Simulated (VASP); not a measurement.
Calculation: PBE GGA with D3 dispersion (Becke-Johnson damping), VASP's PBE PAW potentials (set 64) (plane waves; VASP).

The input files of a VASP run:

**POSCAR**
```
C on Pd
1.0
  4.9200000000   0.0000000000   0.0000000000
 -2.4600000000   4.2608450000   0.0000000000
  0.0000000000   0.0000000000  24.6376780000
Pd C
12 8
Cartesian
  0.0000000000   0.0000000000   7.5000048353
  0.8199991800   1.4202802464   9.7459016488
  1.6399983600   0.0000000000  11.9917738246
  0.0000000000   0.0000000000  14.2376706380
 -0.0000024600   2.8405647536   7.5000048353
  0.8200016400   4.2608450000   9.7459016488
  1.6400008200   2.8405647536  11.9917738246
 -0.0000024600   2.8405647536  14.2376706380
  2.4600024600   1.4202802464   7.5000048353
 -1.6400008200   2.8405647536   9.7459016488
 -0.8199991800   1.4202802464  11.9917738246
  2.4600024600   1.4202802464  14.2376706380
  2.4600024600   1.4202802464  17.1376731647
  1.2300000000   2.1304225000  17.1376731647
  1.2300024600   3.5507027464  17.1376731647
  2.4600000000   0.0000000000  17.1376731647
  0.0000024600   1.4202802464  17.1376731647
 -1.2300000000   2.1304225000  17.1376731647
 -1.2299975400   3.5507027464  17.1376731647
  0.0000000000   0.0000000000  17.1376731647
```

### KPOINTS
```
Automatic mesh
0
Gamma
6 6 1
0 0 0
```

### INCAR
```
! general
SYSTEM  = C on Pd
PREC    = Normal
ENCUT   = 450
LREAL   = Auto
LASPH   = T
SYMPREC = 1E-4

! electronic loop
EDIFF   = 1E-5
NELM    = 100
NELMIN  = 4
ALGO    = Normal
LMAXMIX = 4

! smearing
ISMEAR  = 1
SIGMA   = 0.1

! functional
GGA     = PE
IVDW    = 12

! ions
IBRION  = 2
NSW     = 70
ISIF    = 2
EDIFFG  = -0.03

! output
LWAVE   = T
LCHARG  = F

! other
LDIPOL  = T
IDIPOL  = 3
DIPOL   = 0.5 0.5 0.5
```

POTCAR, in this order: Pd C (PBE.64 set). Program: vasp_std.

Output of the run:

OSZICAR:
```
...
DAV:  10    -0.132518310479E+03    0.25152E-04   -0.30816E-04  1293   0.604E-02    0.347E-02
DAV:  11    -0.132518318543E+03   -0.80641E-05   -0.97846E-05   832   0.249E-02
   9 F= -.13985512E+03 E0= -.13984979E+03  d E =-.266595E-01
       N       E                     dE             d eps       ncg     rms          rms(c)
DAV:   1    -0.132522504354E+03   -0.41939E-02   -0.24201E+00  1274   0.414E+00    0.208E-01
DAV:   2    -0.132526654155E+03   -0.41498E-02   -0.37342E-02  1312   0.737E-01    0.400E-01
DAV:   3    -0.132528339113E+03   -0.16850E-02   -0.28713E-02  1374   0.629E-01    0.657E-01
DAV:   4    -0.132526345573E+03    0.19935E-02   -0.30954E-02  1363   0.581E-01    0.358E-01
DAV:   5    -0.132525415873E+03    0.92970E-03   -0.89891E-03  1419   0.302E-01    0.150E-01
DAV:   6    -0.132525383944E+03    0.31929E-04   -0.41726E-03  1411   0.209E-01    0.144E-01
DAV:   7    -0.132525208167E+03    0.17578E-03   -0.92567E-04  1301   0.151E-01    0.999E-02
DAV:   8    -0.132525126773E+03    0.81394E-04   -0.28779E-04  1304   0.971E-02    0.471E-02
DAV:   9    -0.132525107789E+03    0.18984E-04   -0.14672E-04   993   0.416E-02    0.173E-02
DAV:  10    -0.132525105623E+03    0.21657E-05   -0.30234E-05   768   0.209E-02
  10 F= -.13985574E+03 E0= -.13985000E+03  d E =-.272793E-01
       N       E                     dE             d eps       ncg     rms          rms(c)
DAV:   1    -0.132523373556E+03    0.17342E-02   -0.15115E+00  1280   0.374E+00    0.214E-01
DAV:   2    -0.132525571854E+03   -0.21983E-02   -0.26561E-02  1368   0.634E-01    0.315E-01
DAV:   3    -0.132527232323E+03   -0.16605E-02   -0.20008E-02  1438   0.545E-01    0.583E-01
DAV:   4    -0.132526620207E+03    0.61212E-03   -0.33482E-02  1438   0.596E-01    0.466E-01
DAV:   5    -0.132524752676E+03    0.18675E-02   -0.12879E-02  1512   0.389E-01    0.124E-01
DAV:   6    -0.132525018600E+03   -0.26592E-03   -0.50941E-03  1384   0.229E-01    0.171E-01
DAV:   7    -0.132524587308E+03    0.43129E-03   -0.16021E-03  1394   0.156E-01    0.358E-02
DAV:   8    -0.132524583640E+03    0.36681E-05   -0.12316E-04  1307   0.508E-02    0.207E-02
DAV:   9    -0.132524578674E+03    0.49650E-05   -0.24067E-05   800   0.289E-02
  11 F= -.13985861E+03 E0= -.13985319E+03  d E =-.287296E-02
       N       E                     dE             d eps       ncg     rms          rms(c)
DAV:   1    -0.132525756915E+03   -0.11733E-02   -0.98628E-02  1280   0.957E-01    0.549E-02
DAV:   2    -0.132526324984E+03   -0.56807E-03   -0.38650E-03  1382   0.226E-01    0.249E-01
DAV:   3    -0.132525884767E+03    0.44022E-03   -0.32198E-03  1385   0.195E-01    0.821E-02
DAV:   4    -0.132525873523E+03    0.11244E-04   -0.50687E-04  1317   0.101E-01    0.632E-02
DAV:   5    -0.132525856940E+03    0.16583E-04   -0.41459E-04  1275   0.753E-02    0.462E-02
DAV:   6    -0.132525850767E+03    0.61733E-05   -0.50660E-04  1061   0.682E-02    0.431E-02
DAV:   7    -0.132525825433E+03    0.25334E-04   -0.87922E-05   843   0.419E-02    0.171E-02
DAV:   8    -0.132525822959E+03    0.24735E-05   -0.11913E-05   720   0.185E-02
  12 F= -.13985899E+03 E0= -.13985348E+03  d E =-.325517E-02
       N       E                     dE             d eps       ncg     rms          rms(c)
DAV:   1    -0.132526531433E+03   -0.70600E-03   -0.18639E-01  1280   0.134E+00    0.619E-02
DAV:   2    -0.132526772417E+03   -0.24098E-03   -0.26822E-03  1395   0.194E-01    0.778E-02
DAV:   3    -0.132526759117E+03    0.13300E-04   -0.49368E-04  1421   0.104E-01    0.573E-02
DAV:   4    -0.132526796419E+03   -0.37302E-04   -0.55040E-04  1377   0.980E-02    0.975E-02
DAV:   5    -0.132526776816E+03    0.19604E-04   -0.99155E-04   940   0.102E-01    0.881E-02
DAV:   6    -0.132526732583E+03    0.44232E-04   -0.43318E-04  1083   0.744E-02    0.324E-02
DAV:   7    -0.132526721967E+03    0.10616E-04   -0.60110E-05   853   0.384E-02    0.848E-03
DAV:   8    -0.132526721778E+03    0.18894E-06   -0.93238E-06   713   0.176E-02
  13 F= -.13986022E+03 E0= -.13985490E+03  d E =-.122798E-02
       N       E                     dE             d eps       ncg     rms          rms(c)
DAV:   1    -0.132526464172E+03    0.25780E-03   -0.36780E-01  1274   0.188E+00    0.886E-02
DAV:   2    -0.132526938023E+03   -0.47385E-03   -0.53571E-03  1395   0.273E-01    0.105E-01
DAV:   3    -0.132527075403E+03   -0.13738E-03   -0.19080E-03  1445   0.172E-01    0.157E-01
DAV:   4    -0.132527409802E+03   -0.33440E-03   -0.57376E-03  1446   0.245E-01    0.275E-01
DAV:   5    -0.132526869463E+03    0.54034E-03   -0.35142E-03  1446   0.200E-01    0.707E-02
DAV:   6    -0.132526864154E+03    0.53091E-05   -0.32552E-04  1296   0.807E-02    0.431E-02
DAV:   7    -0.132526842440E+03    0.21714E-04   -0.13314E-04  1166   0.566E-02    0.146E-02
DAV:   8    -0.132526841104E+03    0.13365E-05   -0.18115E-05   715   0.282E-02
  14 F= -.13986080E+03 E0= -.13985575E+03  d E =-.180414E-02
       N       E                     dE             d eps       ncg     rms          rms(c)
DAV:   1    -0.132526884658E+03   -0.42218E-04   -0.28598E-03  1298   0.166E-01    0.847E-03
DAV:   2    -0.132526929221E+03   -0.44563E-04   -0.23606E-04  1038   0.544E-02    0.746E-02
DAV:   3    -0.132526887881E+03    0.41340E-04   -0.19002E-04   804   0.478E-02    0.156E-02
DAV:   4    -0.132526887694E+03    0.18718E-06   -0.13655E-05   712   0.175E-02
  15 F= -.13986080E+03 E0= -.13985574E+03  d E =-.181105E-02
       N       E                     dE             d eps       ncg     rms          rms(c)
DAV:   1    -0.132527244261E+03   -0.35638E-03   -0.28569E-02  1292   0.507E-01    0.242E-02
DAV:   2    -0.132527427915E+03   -0.18365E-03   -0.11627E-03  1401   0.121E-01    0.132E-01
DAV:   3    -0.132527283474E+03    0.14444E-03   -0.86331E-04  1348   0.998E-02    0.373E-02
DAV:   4    -0.132527274988E+03    0.84857E-05   -0.59857E-05   971   0.381E-02
  16 F= -.13986096E+03 E0= -.13985587E+03  d E =-.152094E-03
       N       E                     dE             d eps       ncg     rms          rms(c)
DAV:   1    -0.132527534694E+03   -0.25122E-03   -0.28620E-02  1292   0.508E-01    0.378E-02
DAV:   2    -0.132527743701E+03   -0.20901E-03   -0.11699E-03  1395   0.158E-01    0.141E-01
DAV:   3    -0.132527798223E+03   -0.54522E-04   -0.27069E-03  1436   0.178E-01    0.180E-01
DAV:   4    -0.132527555087E+03    0.24314E-03   -0.12110E-03  1206   0.116E-01    0.271E-02
DAV:   5    -0.132527555568E+03   -0.48144E-06   -0.49201E-05  1040   0.349E-02
  17 F= -.13986100E+03 E0= -.13985590E+03  d E =-.196856E-03
       N       E                     dE             d eps       ncg     rms          rms(c)
DAV:   1    -0.132527788382E+03   -0.23330E-03   -0.89739E-03  1298   0.272E-01    0.159E-02
DAV:   2    -0.132527802105E+03   -0.13722E-04   -0.13325E-04  1363   0.467E-02    0.232E-02
DAV:   3    -0.132527800106E+03    0.19990E-05   -0.40373E-05   776   0.327E-02    0.176E-02
DAV:   4    -0.132527826784E+03   -0.26678E-04   -0.18045E-04   793   0.425E-02    0.625E-02
DAV:   5    -0.132527796795E+03    0.29989E-04   -0.14396E-04   782   0.400E-02    0.744E-03
DAV:   6    -0.132527797126E+03   -0.33069E-06   -0.51308E-06   712   0.137E-02
  18 F= -.13986108E+03 E0= -.13985598E+03  d E =-.749466E-04
       N       E                     dE             d eps       ncg     rms          rms(c)
DAV:   1    -0.132528368816E+03   -0.57202E-03   -0.79968E-02  1274   0.805E-01    0.381E-02
DAV:   2    -0.132528536943E+03   -0.16813E-03   -0.14343E-03  1385   0.153E-01    0.105E-01
DAV:   3    -0.132528641277E+03   -0.10433E-03   -0.19737E-03  1358   0.150E-01    0.153E-01
DAV:   4    -0.132528456063E+03    0.18521E-03   -0.10269E-03  1278   0.108E-01    0.287E-02
DAV:   5    -0.132528460880E+03   -0.48167E-05   -0.63388E-05   843   0.387E-02
  19 F= -.13986124E+03 E0= -.13985607E+03  d E =-.238081E-03
```

File OUTCAR:
```
------------------------ aborting loop because EDIFF is reached ----------------------------------------
 Edisp (eV)   -7.33278
  FORCE on cell =-STRESS in cart. coord.  units (eV):
  Direction    XX          YY          ZZ          XY          YZ          ZX
  --------------------------------------------------------------------------------------
  Total     -11.33502   -11.33502     0.05949     0.00000     0.00000     0.00000
  in kB     -35.16188   -35.16188     0.18453     0.00000     0.00000     0.00000
  external pressure =      -23.38 kB  Pullay stress =        0.00 kB
  volume of cell :      516.49
      direct lattice vectors                 reciprocal lattice vectors
     4.920000000  0.000000000  0.000000000     0.203252033  0.117347615  0.000000000
    -2.460000000  4.260845000  0.000000000     0.000000000  0.234695231  0.000000000
     0.000000000  0.000000000 24.637678000     0.000000000  0.000000000  0.040588240
 POSITION                                       TOTAL-FORCE (eV/Angst)
 -----------------------------------------------------------------------------------
      0.00000      0.00000      7.59983         0.000000     -0.000000     -0.011418
      0.81994      1.42039      9.79094         0.001006     -0.001742     -0.002089
      1.63511      0.00846     11.93694         0.007851     -0.013598     -0.000630
      0.00000      0.00000     14.14249         0.000000     -0.000000      0.000268
     -0.00000      2.84056      7.60369        -0.000000     -0.000000     -0.014817
      0.81994      4.26074      9.79094         0.001006      0.001742     -0.002089
      1.64977      2.84056     11.93694        -0.015701     -0.000000     -0.000630
     -0.00000      2.84056     14.09923         0.000000     -0.000000      0.026443
      2.46000      1.42028      7.59983        -0.000000     -0.000000     -0.011418
     -1.63987      2.84056      9.79094        -0.002011     -0.000000     -0.002089
      4.09511      1.41182     11.93694         0.007851      0.013598     -0.000630
      2.46000      1.42028     14.14249        -0.000000     -0.000000      0.000268
      2.46000      1.42028     17.13892         0.000000     -0.000000     -0.014900
      1.22930      2.13095     17.14640         0.014805      0.001594      0.008105
      1.22930      3.55017     17.14640         0.014805     -0.001594      0.008105
     -0.00011      4.25997     17.14640        -0.008783      0.012025      0.008105
     -0.00011      1.42115     17.14640        -0.008783     -0.012025      0.008105
     -1.22919      2.13076     17.14640        -0.006023     -0.013619      0.008105
     -1.22919      3.55036     17.14640        -0.006023      0.013619      0.008105
      0.00000      0.00000     17.13892        -0.000000     -0.000000     -0.014900
 -----------------------------------------------------------------------------------
    total drift:                               -0.001865      0.001085      0.027839
  FREE ENERGIE OF THE ION-ELECTRON SYSTEM (eV)
  ---------------------------------------------------
  free  energy   TOTEN  =      -139.8612389112 eV

  energy  without entropy=     -139.8457272131  energy(sigma->0) =     -139.85606835

 reached required accuracy - stopping structural energy minimisation
```
(Selected blocks of OUTCAR.)

CONTCAR:
```
C on Pd
   1.00000000000000
     4.9199999999999999    0.0000000000000000    0.0000000000000000
    -2.4600000000000000    4.2608449999999998    0.0000000000000000
     0.0000000000000000    0.0000000000000000   24.6376780000000011
  Pd              C
    12     8
Direct
     0.0000000000000000    0.0000000000000000    0.3084638148590211
     0.3333330000000032    0.3333587305396065    0.3973970668003213
     0.3333330000000032    0.0019866056380039    0.4844992713165208
     0.0000000000000000    0.0000000000000000    0.5740186601939038
     0.3333330000000032    0.6666669999999968    0.3086202950055569
     0.6666412694603931    0.9999742694603966    0.3973970668003213
     0.6686536056380008    0.6666669999999968    0.4844992713165208
     0.3333330000000032    0.6666669999999968    0.5722630104310644
     0.6666669999999968    0.3333330000000032    0.3084638148590211
     0.0000257305396036    0.6666669999999968    0.3973970668003213
     0.9980133943619960    0.3313463943619993    0.4844992713165208
     0.6666669999999968    0.3333330000000032    0.5740186601939038
     0.6666669999999968    0.3333330000000032    0.6956384047698215
     0.4999199101732069    0.5001244942308286    0.6959423200945627
     0.6664624159423750    0.8332085057691745    0.6959423200945627
     0.4998755057691712    0.9997954159423782    0.6959423200945627
     0.1667470898267897    0.3335375840576248    0.6959423200945627
     0.0002045840576219    0.5000800898267930    0.6959423200945627
     0.1667914942308255    0.8332529101732101    0.6959423200945627
     0.0000000000000000    0.0000000000000000    0.6956384047698215
```

Only the atoms relax here: ISIF = 2 holds the cell fixed.

The cell is a graphene layer on a palladium slab, with the palladium stretched in the plane to fit graphene's lattice. The large negative in-plane stress comes mainly from this strain.
